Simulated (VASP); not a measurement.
Wanted: the native input for a VASP 6.6.1 run.

| Item | Value |
| --- | --- |
| Task | relaxation of cell and atoms |
| Functional | PBEsol |
| Potentials or basis | VASP PAW PBE potentials, release 64 (Ti_sv, N, O) |
| Cutoff | 600 eV |
| k mesh | 10 × 10 × 10 |
| Occupations | methfessel-paxton, width 0.2 eV |
| Spin | no spin polarisation |
| Further INCAR settings | ALGO = Normal; EDIFF = 1e-06; IBRION = 2; EDIFFG = -0.01; NSW = 40; ISIF = 3 |

The structure of Ti4NO3 (a cell with a defect) lies in POSCAR:

```
Ti4NO3
1.0
    4.2400000000      0.0000000000      0.0000000000
    0.0000000000      4.2400000000      0.0000000000
    0.0000000000      0.0000000000      4.2400000000
Ti N O
4 1 3
Direct
    0.0000000000      0.0000000000      0.0000000000
    0.0000000000      0.5000000000      0.5000000000
    0.5000000000      0.0000000000      0.5000000000
    0.5000000000      0.5000000000      0.0000000000
    0.5000000000      0.5000000000      0.5000000000
    0.5000000000      0.0000000000      0.0000000000
    0.0000000000      0.5000000000      0.0000000000
    0.0000000000      0.0000000000      0.5000000000
```

The cell was built by a generator and needn't be a form met in nature.

One way to write it, as run:

INCAR

```
  ALGO = Normal
  EDIFF = 1E-6
  EDIFFG = -0.01
  ENCUT = 600
  GGA = PS
  IBRION = 2
  ISIF = 3
  ISMEAR = 1
  KPAR = 4
  LASPH = True
  LCHARG = False
  LREAL = False
  LWAVE = False
  NELM = 80
  NSW = 40
  PREC = Accurate
  SIGMA = 0.2
```

KPOINTS

```
k-points
0
Gamma
  10 10 10
```

Potentials or basis: VASP PAW PBE potentials, release 64 (Ti_sv, N, O).

The run is started by

```bash
$ cat potpaw_PBE.64/Ti_sv/POTCAR potpaw_PBE.64/N/POTCAR potpaw_PBE.64/O/POTCAR > POTCAR
$ mpirun -np 4 vasp_std > vasp.out
```

It gave:

```yaml
Relaxed_volume: 9.41 Å³/atom
Relaxed_cell: a = 4.222 Å, b = 4.222 Å, c = 4.222 Å, α = 90.00°, β = 90.00°, γ = 90.00°
Space_group_after_relaxing_to_0.05_Å: Pm-3m (No. 221)
Energy_gained_by_relaxing: 1.3 meV/atom
Ionic_steps: 3
Pressure_after_relaxing: 0.0 GPa
Band_gap_on_the_k_mesh: none (metal or under the smearing width)
```

Caveat: the PAW data sets were made with another functional, which shifts forces and pressure a little; an odd number of electrons without spin polarisation forces a metal; a magnetic or distorted state may lie lower; semilocal functionals often make such compounds metallic where correlation or magnetic order opens a gap, which also shifts bond lengths.

Wall time 110 s on 4 MPI ranks on Intel(R) Xeon(R) Platinum 8488C (Sapphire Rapids), with other jobs on the host, peak memory 0.33 GiB a rank.
